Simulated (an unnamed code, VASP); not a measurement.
## CS2: VASP beside the unnamed code

```xyz
3
Lattice="2.8424 1.6608 0.0000 2.8424 -1.6608 0.0000 0.9612 0.0000 -10.5253" Properties=species:S:1:pos:R:3 pbc="T T T"
S     1.9054    0.0000   -1.3051
S     4.7407    0.0000   -9.2202
C     0.0000    0.0000    0.0000
```

The cell was built by a generator and needn't be a form met in nature.

Alike in both runs: task single point; functional PBE; k mesh 6 × 6 × 2; no spin polarisation.

|  | VASP | unnamed code |
| --- | --- | --- |
| version | VASP 6.6.1 | unnamed code |
| potentials or method | VASP PAW PBE potentials, release 64 (S, C) | PAW plane waves |
| plane-wave cutoff (eV) | 520 | 420 |
| occupations | fermi-dirac, width 0.1 eV | fermi-dirac |
| valence electrons in the cell | 16 | 16 |

The unnamed code gave:

```
gap on the k mesh at the Fermi level (eV) : none
rms of the force components (eV/Å)        : 0.395
```

**Question.** Estimate VASP's values.

**Answer.** gap on the k mesh at the Fermi level (eV): none; rms of the force components (eV/Å): 0.402.

Atom by atom the forces differ by 0.006 eV/Å (rms over components). A gap of «none» marks a metal or a gap that the smearing closes.

Caveats: the k mesh is coarse (spacing up to 0.37 Å⁻¹), so the values aren't converged.

How long it took:

|  | VASP | unnamed code |
| --- | --- | --- |
| wall time | not given | 1.5 s |
| run on | 1 core | 1 thread |
| processor | Intel Xeon Platinum 8488C (Sapphire Rapids) | Arm Neoverse V2 |
| launch command | `mpirun -np 1 vasp_std > vasp.out` | `dft run input.yaml --threads 1 --pin off --max-ram 2560MiB --backend cpu --events-out ev --progress --plain --runs-dir out` |

Each time is that of a single run on a shared host, so it is rough. A time includes anything else that the run computed. The unnamed code was a development build. These times show the scale of the cost.
